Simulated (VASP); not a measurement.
Band gaps of CdCl₂ (space group P-4m2) from VASP (PAW), without and with spin-orbit coupling. Semilocal levels are at their own relaxed cell, hybrids and mBJ at PBE's; 0.00 means no gap at that level.

The cell of the LDA run:

```
CdCl2
1.0
    3.94662     0.00000     0.00000
    0.00000     3.94662     0.00000
    0.00000     0.00000     4.94575
Cd Cl
1 2
Direct
  0.50000   0.50000   0.50000
  0.00000   0.50000   0.20851
  0.50000   0.00000   0.79149
```

```csv
level,gap without SOC (eV),gap with SOC (eV)
LDA,2.67,[?]
```

Q: What belongs in place of [?]?

A: 
- LDA, gap with SOC (eV): 2.63

Only levels that ran to the end are used. Left out are those held back, those with too coarse a band path, GW runs whose mesh misses a band edge, hybrids' fits of cells that aren't cubic and levels without matching references; a question may draw on a part of the rest.

The structure comes from a computed database's CdCl2 entry (P-4m2); how it stands against other phases isn't given here. It was relaxed first, which changed the volume by -13 %. Symmetry was kept, so distortions that lower it aren't found.
